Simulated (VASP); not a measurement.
```
CELL_PARAMETERS angstrom
      4.24623     0.00000     0.00000
      0.00000     4.24623     0.00000
      0.00000     0.00000     4.24623
ATOMIC_POSITIONS crystal
  Ba 0.49923 0.50444 0.49777
  Sn 0.00629 0.99822 0.99397
  O  0.00012 0.50095 0.00370
  O  0.49275 0.99036 0.00547
  O  0.00160 0.00603 0.49908
```

Computed with PBE GGA, VASP's PBE PAW potentials (set 64) (plane waves; VASP). Run with 400 eV cut-off, 5×5×5 Γ-centred mesh, Gaussian smearing of 0.050 eV, potentials Ba_sv Sn_d O.

Task: The ions are relaxed. What does this cell relax into?

Result: 
```
CELL_PARAMETERS angstrom
      4.24623     0.00000     0.00000
      0.00000     4.24623     0.00000
      0.00000     0.00000     4.24623
ATOMIC_POSITIONS crystal
  Ba 0.49990 0.50300 0.49709
  Sn 0.99972 0.00029 0.99795
  O  0.99950 0.49960 0.00232
  O  0.50019 0.99226 0.00376
  O  0.00070 0.00485 0.49889
```
Space group Pm (6), at a tolerance of 0.03 Å.

Task: How much energy does the relaxation gain?

Result: The energy (σ→0) changes by -4.8 meV/atom, in 4 ionic steps.

The structure comes from a computed database's BaSnO3 entry; how it stands against other phases isn't given here. In the starting cell atoms are displaced from their ideal sites. This run relaxes the ions in a fixed cell. The run is one of a series of settings (EDIFFG = -0.1, IBRION = 2, NSW = 50 against the base run), some of them coarse on purpose.
